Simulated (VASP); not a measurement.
Output of a VASP run:

### OSZICAR
```
       N       E                     dE             d eps       ncg     rms          rms(c)
DAV:   1     0.113420360916E+03    0.11342E+03   -0.80867E+03  2032   0.116E+03
DAV:   2    -0.178619496203E+02   -0.13128E+03   -0.12688E+03  2420   0.416E+02
DAV:   3    -0.239362802568E+02   -0.60743E+01   -0.58531E+01  2892   0.733E+01
DAV:   4    -0.243025010365E+02   -0.36622E+00   -0.36543E+00  3056   0.186E+01
DAV:   5    -0.243189585270E+02   -0.16457E-01   -0.16448E-01  3072   0.295E+00    0.129E+01
DAV:   6    -0.206919876212E+02    0.36270E+01   -0.19477E+01  2964   0.370E+01    0.402E+00
DAV:   7    -0.205530381669E+02    0.13895E+00   -0.88075E-01  2704   0.916E+00    0.227E+00
DAV:   8    -0.205475957634E+02    0.54424E-02   -0.11627E-01  2776   0.365E+00    0.537E-01
DAV:   9    -0.205464508066E+02    0.11450E-02   -0.12674E-02  2916   0.103E+00    0.292E-01
DAV:  10    -0.205467564936E+02   -0.30569E-03   -0.95523E-04  2776   0.415E-01    0.626E-02
DAV:  11    -0.205467209402E+02    0.35553E-04   -0.19723E-04  2700   0.104E-01    0.230E-02
DAV:  12    -0.205467208329E+02    0.10732E-06   -0.12106E-05  2992   0.421E-02    0.357E-03
DAV:  13    -0.205467204557E+02    0.37723E-06   -0.34515E-07  1564   0.728E-03
   1 F= -.20546720E+02 E0= -.20546853E+02  d E =0.397965E-03
```

File OUTCAR:
```
------------------------ aborting loop because EDIFF is reached ----------------------------------------
  FORCE on cell =-STRESS in cart. coord.  units (eV):
  Direction    XX          YY          ZZ          XY          YZ          ZX
  --------------------------------------------------------------------------------------
  Total       -0.8845573     -0.8845573     -0.8845573      0.0000000      0.0000000     -0.0000000
  in kB      -61.8755109    -61.8755109    -61.8755109      0.0000000      0.0000000     -0.0000000
  external PRESSURE =     -61.8755109 kB  Pullay stress =       0.0000000 kB
  volume of cell :       22.90
      direct lattice vectors                 reciprocal lattice vectors
     0.000000000  2.254045000  2.254045000    -0.221823433  0.221823433  0.221823433
     2.254045000  0.000000000  2.254045000     0.221823433 -0.221823433  0.221823433
     2.254045000  2.254045000  0.000000000     0.221823433  0.221823433 -0.221823433
  FREE ENERGIE OF THE ION-ELECTRON SYSTEM (eV)
  ---------------------------------------------------
  free  energy   TOTEN  =       -20.5467204557 eV

  energy  without entropy=      -20.5471184210  energy(sigma->0) =      -20.54685311
```
(Selected blocks of OUTCAR.)

File POSCAR:
```
NbC
1
    0.0000000000     2.2540450000     2.2540450000
    2.2540450000     0.0000000000     2.2540450000
    2.2540450000     2.2540450000     0.0000000000
Nb C
1 1
Direct
  0.0000000000   0.0000000000   0.0000000000
  0.5000000000   0.5000000000   0.5000000000
```

Task: Write an INCAR and KPOINTS that could have produced this output.

Result: Several could match; the one computed here: the input of the run itself, PBE GGA, plane waves, VASP's PBE PAW potentials (set 64).

INCAR:
```
ALGO = Normal
EDIFF = 1E-6
ENCUT = 400
GGA = PE
ISIF = 2
ISMEAR = 1
LASPH = T
LCHARG = F
LMAXMIX = 4
LREAL = F
LWAVE = F
NELM = 100
PREC = Accurate
SIGMA = 0.1
SYSTEM = NbC
```

### KPOINTS
```
Automatic mesh
0
Gamma
13 13 13
0 0 0
```

POTCAR, in this order: Nb_sv C (PBE.64 set). Program: vasp_std.

At this cut-off the stress carries a Pulay error, which pulls relaxed volumes low.

The structure comes from a computed database's NbC entry; how it stands against other phases isn't given here. The cell was not relaxed at this level. The electron count is odd and the run is not spin-polarised, which forces a metal.
